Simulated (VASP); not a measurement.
A cell of CaF₂ (fluorite) near equilibrium:

```yaml
crystal:
  lattice:
    - [0.00000, 2.71371, 2.71371]
    - [2.71371, 0.00000, 2.71371]
    - [2.71371, 2.71371, 0.00000]
  atoms:
    - { symbol: Ca, position: [0.00000, 0.00000, 0.00000] }
    - { symbol: F, position: [0.25000, 0.25000, 0.25000] }
    - { symbol: F, position: [0.75000, 0.75000, 0.75000] }
```

Method: PBEsol GGA, VASP's PBE PAW potentials (set 64) (plane waves; VASP).

```
run               ΔE (meV/atom)    σxx    σyy    σzz  largest shear component, with its sign (GPa)  largest force (eV/Å)  gap (eV)
----------------  -------------  -----  -----  -----  --------------------------------------------  --------------------  --------
as it is                    0.0  -0.11  -0.11  -0.11                                          0.00                 0.000      7.20
after one change            0.7   0.98   0.38   0.98                                          0.00                 0.000      7.25
```
Stress is in GPa, positive when the cell is compressed; gaps are those on the k-mesh, and 0.00 means metallic.

Q: Which change was made?
(A) uniaxial strain of +1.0 % along x
(B) shear strain γ_xy = +1.0 % with the ions relaxed
(C) biaxial strain of -0.5 % in the xz plane
(D) uniaxial strain of -1.0 % along z

A: C, biaxial strain of -0.5 % in the xz plane

The compound is CaF2 in the fluorite structure.
